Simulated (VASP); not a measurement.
AgI (wurtzite), at 0.96 of the tabulated volume:

```yaml
crystal:
  lattice:
    - [2.26398, -3.92133, 0.00000]
    - [2.26398, 3.92133, 0.00000]
    - [0.00000, 0.00000, 7.40850]
  atoms:
    - { symbol: Ag, position: [0.66667, 0.33333, 0.50000] }
    - { symbol: Ag, position: [0.33333, 0.66667, 0.00000] }
    - { symbol: I, position: [0.66667, 0.33333, 0.87500] }
    - { symbol: I, position: [0.33333, 0.66667, 0.37500] }
```

The lowest empty band near Γ, direction a*, from PBE with spin-orbit coupling in VASP (PAW); its two spin partners are averaged. The gap over the points computed is 1.15 eV, and the next band on that side lies 1.23 eV away at the edge.

Numerical set-up: 400 eV cut-off, 6×6×4 Γ-centred mesh, Gaussian smearing of 0.050 eV, potentials Ag I.

| distance from the edge in k (1/Å) | distance in energy (meV) |
|---|---|
| 0.025 | 14.9 |
| 0.035 | 28.8 |
| 0.050 | 57.4 |
| 0.070 | 108.0 |

Q: Fit E(1 + αE) = ħ²k²/2m* (ħ²/2m0 = 3.810 eV Å²) and predict the row at 0.095 1/Å.

A: Least squares on the energies gives the electron mass m* = 0.158 m0 and α = 0.87 per eV, and so 187.2 meV. The run gave 187.3 meV, +0.1 meV from the fit.

Left out are points nearer to the edge than 0.025 1/Å, where the levels' rounding to 0.1 meV weighs more.

The compound is AgI in the wurtzite structure. The cell was not relaxed at this level.
